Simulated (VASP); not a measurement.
## VASP 6.6.1 run: SrZrO3

INCAR

```
ISMEAR = -1
SIGMA = 0.02
LWAVE = .FALSE.
ISYM = -1
LCHARG = .FALSE.
LREAL = .FALSE.
NELMDL = 0
NELM = 120
ISIF = 2
ENCUT = 520
LASPH = .TRUE.
PREC = Accurate
IBRION = -1
NSW = 0
EDIFF = 1E-7
GGA = PE
NBANDS = 28
```

KPOINTS

```
KPOINTS created by Atomic Simulation Environment
0
Gamma
4 4 4
0 0 0
```

POSCAR

```
Sr Zr O
 1.0000000000000000
     4.0647142430000001    0.0000000000000000    0.0000000000000000
     0.0000000000000000    4.0647142430000001    0.0000000000000000
     0.0000000000000000    0.0000000000000000    4.1878026655999996
 Sr  Zr  O
   1   1   3
Cartesian
  0.0000000000000000  0.0000000000000000  0.0000000000000000
  2.0323571215000000  2.0323571215000000  2.0939013327999998
  2.0323571215000000  2.0323571215000000  0.0000000000000000
  2.0323571215000000  0.0000000000000000  2.0939013327999998
  0.0000000000000000  2.0323571215000000  2.0939013327999998
```

The recommended PBE PAW datasets give the neutral cell 40 valence electrons.

Command

```
mpirun -np 1 vasp_std
```

OSZICAR

```
N       E                     dE             d eps       ncg     rms          rms(c)
DAV:   1     0.305253815512E+03    0.30525E+03   -0.22602E+04  3584   0.144E+03
DAV:   2    -0.281911777731E+02   -0.33344E+03   -0.32392E+03  4416   0.362E+02
DAV:   3    -0.480660285591E+02   -0.19875E+02   -0.19803E+02  5700   0.806E+01
DAV:   4    -0.485478308686E+02   -0.48180E+00   -0.48111E+00  5192   0.103E+01
DAV:   5    -0.485542371114E+02   -0.64062E-02   -0.64057E-02  5112   0.106E+00    0.334E+01
DAV:   6    -0.412279060582E+02    0.73263E+01   -0.36048E+01  4460   0.364E+01    0.166E+01
DAV:   7    -0.412197224285E+02    0.81836E-02   -0.24185E+00  5028   0.835E+00    0.111E+01
DAV:   8    -0.412151750235E+02    0.45474E-02   -0.32974E-01  4268   0.430E+00    0.123E+00
DAV:   9    -0.412048393205E+02    0.10336E-01   -0.83266E-02  4580   0.160E+00    0.669E-01
DAV:  10    -0.412058449329E+02   -0.10056E-02   -0.10434E-02  5064   0.758E-01    0.232E-01
DAV:  11    -0.412058662337E+02   -0.21301E-04   -0.58555E-04  4684   0.182E-01    0.586E-02
DAV:  12    -0.412059211563E+02   -0.54923E-04   -0.96917E-05  4436   0.738E-02    0.207E-02
DAV:  13    -0.412059230545E+02   -0.18982E-05   -0.65476E-06  5352   0.172E-02    0.125E-02
DAV:  14    -0.412059225145E+02    0.53996E-06   -0.88045E-07  4652   0.690E-03    0.633E-03
DAV:  15    -0.412059220640E+02    0.45051E-06   -0.60961E-07  4636   0.512E-03    0.104E-03
DAV:  16    -0.412059220609E+02    0.31041E-08   -0.59557E-08  2820   0.152E-03
   1 F= -.41205922E+02 E0= -.41205922E+02  d E =-.254148E-11
```

From OUTCAR

```
k-points           NKPTS =     64   k-points in BZ     NKDIM =     64   number of bands    NBANDS=     28

   NELECT =      40.0000    total number of electrons

   dimension x,y,z NGX =    30 NGY =   30 NGZ =   32
   dimension x,y,z NGXF=    60 NGYF=   60 NGZF=   64

  energy-cutoff  :      520.00
  volume of cell :       69.19
      direct lattice vectors                 reciprocal lattice vectors
     4.064714243  0.000000000  0.000000000     0.246019754  0.000000000  0.000000000
     0.000000000  4.064714243  0.000000000     0.000000000  0.246019754  0.000000000
     0.000000000  0.000000000  4.187802666     0.000000000  0.000000000  0.238788711

 k-points in reciprocal lattice and weights: KPOINTS created by Atomic Simulation Env
   0.00000000  0.00000000  0.00000000       0.016
   0.25000000  0.00000000  0.00000000       0.016
   0.50000000  0.00000000  0.00000000       0.016
  -0.25000000  0.00000000  0.00000000       0.016
   0.00000000  0.25000000  0.00000000       0.016
   0.25000000  0.25000000  0.00000000       0.016
   0.50000000  0.25000000  0.00000000       0.016
  -0.25000000  0.25000000  0.00000000       0.016
   ...

 E-fermi :   4.4916

 k-point     1 :       0.0000    0.0000    0.0000
  band No.  band energies     occupation
      1     -42.6933      2.00000
      2     -29.3968      2.00000
      3     -20.9590      2.00000
      4     -20.9590      2.00000
      5     -20.9016      2.00000
      6     -12.6881      2.00000
      7     -12.3578      2.00000
      8     -12.1929      2.00000
      9     -11.3673      2.00000
     10     -11.3405      2.00000
     11     -11.3405      2.00000
     12       2.0792      2.00000
     13       2.2750      2.00000
     14       2.2750      2.00000
     15       2.8846      2.00000
     16       2.9879      2.00000
     17       2.9879      2.00000
     18       3.6825      2.00000
     19       3.7848      2.00000
     20       3.7849      2.00000
     21       7.3638      0.00000
     22       7.3638      0.00000
     23       7.4914      0.00000
     24       8.7705      0.00000
     25       8.8948      0.00000
     26       9.1201      0.00000
     27      11.8677      0.00000
     28      12.3035      0.00000

 k-point     2 :       0.2500    0.0000    0.0000
  band No.  band energies     occupation
      1     -42.6905      2.00000
      2     -29.3918      2.00000
      3     -21.1486      2.00000
      4     -20.9537      2.00000
      5     -20.8961      2.00000
      6     -12.8259      2.00000
      7     -12.2312      2.00000
      8     -11.7896      2.00000
      9     -11.3587      2.00000
     10     -11.3308      2.00000
     11     -11.0375      2.00000
     12       1.4044      2.00000
     13       1.9296      2.00000
     14       2.0722      2.00000
     15       2.3674      2.00000
     16       2.3719      2.00000
     17       2.5102      2.00000
     18       2.6069      2.00000
     19       3.5834      2.00000
     20       3.6942      2.00000
     21       7.5864      0.00000
     22       8.6836      0.00000
     23       8.7847      0.00000
     24       9.6542      0.00000
     25       9.9132      0.00000
     26      10.0505      0.00000
     27      11.7641      0.00000
     28      11.9699      0.00000

 ...

  Total        5.0626475      5.0626851      1.4034010      0.0000003      0.0000004      0.0000001
  in kB      117.2308793    117.2317516     32.4972124      0.0000066      0.0000087      0.0000014
  external PRESSURE =      88.9866144 kB  Pullay stress =       0.0000000 kB

 POSITION                                       TOTAL-FORCE (eV/Angst)
 -----------------------------------------------------------------------------------
      0.00000      0.00000      0.00000         0.000001     -0.000000      0.000000
      2.03236      2.03236      2.09390         0.000000     -0.000002     -0.000001
      2.03236      2.03236      0.00000        -0.000001      0.000001     -0.000000
      2.03236      0.00000      2.09390        -0.000000      0.000000      0.000000
      0.00000      2.03236      2.09390        -0.000000      0.000001      0.000000
 -----------------------------------------------------------------------------------
    total drift:                                0.000001     -0.000003     -0.000001

  FREE ENERGIE OF THE ION-ELECTRON SYSTEM (eV)
  ---------------------------------------------------
  free  energy   TOTEN  =       -41.2059220609 eV

  energy  without entropy=      -41.2059220609  energy(sigma->0) =      -41.20592206
```

It converged. Results: gap between bands v and c on the k mesh 3.33 eV; least direct gap on the k mesh 3.58 eV; pressure 8.9 GPa. Band v is the last that the valence electrons fill when counted band by band, and c is the next.

On sound settings PBE gives a gap of 3.34 eV on its mesh and a pressure of 8.9 GPa for the intended cell.

The run took about 97 s on one core of a shared host (Intel Xeon Platinum 8488C) and held 0.26 GiB at most.
